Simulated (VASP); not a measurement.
A VASP calculation is set up with these files.

File POSCAR:
```
SnO
1
    3.8677917741    -0.0386779177     0.0000000000
   -0.0386779177     3.8677917741     0.0000000000
    0.0000000000     0.0000000000     5.0526422402
Sn O
2 2
Direct
  0.5000000000   1.0000000000   0.7698231033
  1.0000000000   0.5000000000   0.2301768967
  0.5000000000   0.5000000000   1.0000000000
  0.0000000000   0.0000000000   0.0000000000
```

INCAR:
```
ALGO = Normal
EDIFF = 1E-7
EDIFFG = -0.01
ENCUT = 600
GGA = PE
IBRION = 2
ISIF = 2
ISMEAR = 0
LASPH = .TRUE.
LCHARG = .FALSE.
LMAXMIX = 4
LREAL = .FALSE.
LWAVE = .FALSE.
NELM = 100
NSW = 30
PREC = Accurate
SIGMA = 0.05
SYSTEM = SnO
```

File KPOINTS:
```
Automatic mesh
0
Gamma
6 6 4
0 0 0
```

POTCAR, in this order: Sn_d O (PBE.64 set). Program: vasp_std.

Problem. Translate this PBE calculation to the unnamed code.

Solution. One equivalent input (not run):
Unnamed-code input:
```yaml
crystal:
  lattice:
    - [3.8677918, -0.0386779, 0.0000000]
    - [-0.0386779, 3.8677918, 0.0000000]
    - [0.0000000, 0.0000000, 5.0526422]
  atoms:
    - { symbol: Sn, position: [0.5000000, 1.0000000, 0.7698231] }
    - { symbol: Sn, position: [1.0000000, 0.5000000, 0.2301769] }
    - { symbol: O, position: [0.5000000, 0.5000000, 1.0000000] }
    - { symbol: O, position: [0.0000000, 0.0000000, 0.0000000] }
kpoints:
  mp_grid: { grid: [6, 6, 4] }
hamiltonian:
  xc: pbe
  pseudopotentials: { kind: paw }
scf:
  occupations: { method: gaussian, width: 0.05 }
  max_iter: 100
relax:
  max_steps: 30
  f_tol: 0.01
output: { forces: true, stress: true, eigenvalues: true }
```
The two are equivalent in intent, not identical: each code has its own PAW files, so the cut-off isn't converted (ENCUT is set for VASP's; basis.ecutwfc is left out, and the unnamed code then takes the one that its files recommend); the unnamed code stops its SCF on the density residual and VASP on the energy change (EDIFF).

The compound is SnO in the litharge structure. This cell was strained or had an atom moved on purpose.
